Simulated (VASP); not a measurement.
VASP runs on CuI (space group P6_3mc) share one base input (LDA (Ceperley-Alder, Perdew-Zunger), plane waves, VASP's LDA PAW potentials (set 64)) and change the settings named in each case.

### KPOINTS
```
Automatic mesh
0
Gamma
5 5 3
0 0 0
```

INCAR:
```
# general
SYSTEM   =  CuI
PREC     =  Accurate
ENCUT    =  300   # plane-wave cut-off (eV)
LREAL    =  F
LASPH    =  T   # aspherical one-centre terms

# electronic loop
EDIFF    =  1E-6   # SCF stop (eV)
NELM     =  100   # most electronic steps
ALGO     =  Normal
LMAXMIX  =  4   # l cut-off of mixed one-centre charges

# smearing
ISMEAR   =  0   # Gaussian
SIGMA    =  0.01

# ions
ISIF     =  2   # forces and stress, cell fixed

# output
LWAVE    =  F
LCHARG   =  F
```

**POSCAR**
```
CuI
1.0
  4.2437000000   0.0000000000   0.0000000000
 -2.1218500000   3.6751520000   0.0000000000
  0.0000000000   0.0000000000   6.9883600000
Cu I
2 2
Cartesian
  2.1218521218   1.2250494416   6.0986020048
 -0.0000021219   2.4501025584   2.6044220048
  2.1218521218   1.2250494416   3.5103929952
 -0.0000021219   2.4501025584   0.0162129952
```

POTCAR, in this order: Cu I (LDA.64 set). Program: vasp_std.

```tsv
change	E(σ→0) (eV/atom)	pressure (GPa)
base run	-3.4698	-3.95
GGA = PS, POTCAR Cu I (PBE.64 set)	-3.1500	-2.14
GGA_COMPAT = .FALSE., LNONCOLLINEAR = .TRUE., LSORBIT = .TRUE., MAGMOM = 0.0 0.0 0.0 0.0 0.0 0.0 0.0 0.0 0.0 0.0 0.0 0.0, program vasp_ncl	-3.5379	-3.97
KPOINTS 3×3×2 Γ-centred mesh	-3.4276	-3.50
LDAU = .TRUE., LDAUJ = 0 0, LDAUL = 2 -1, LDAUTYPE = 2, LDAUU = 7.0 0	-2.5692	-3.10
```
 Energies of different potentials or functionals have different zeros.  Unless said otherwise, spin-orbit coupling is left out, though it shifts the bands of the heavy elements here. At 300 eV the pressure can carry a Pulay error.

Left out are runs that ran out of time, are held back, or changed the cell or the kind of run, fixed moments of cells without a moment, rows past the twelfth, gaps on odd meshes, pressures of charged cells and columns that move by less than the noise.

The structure comes from a computed database's CuI entry (P6_3mc); how it stands against other phases isn't given here. The cell was not relaxed at this level.
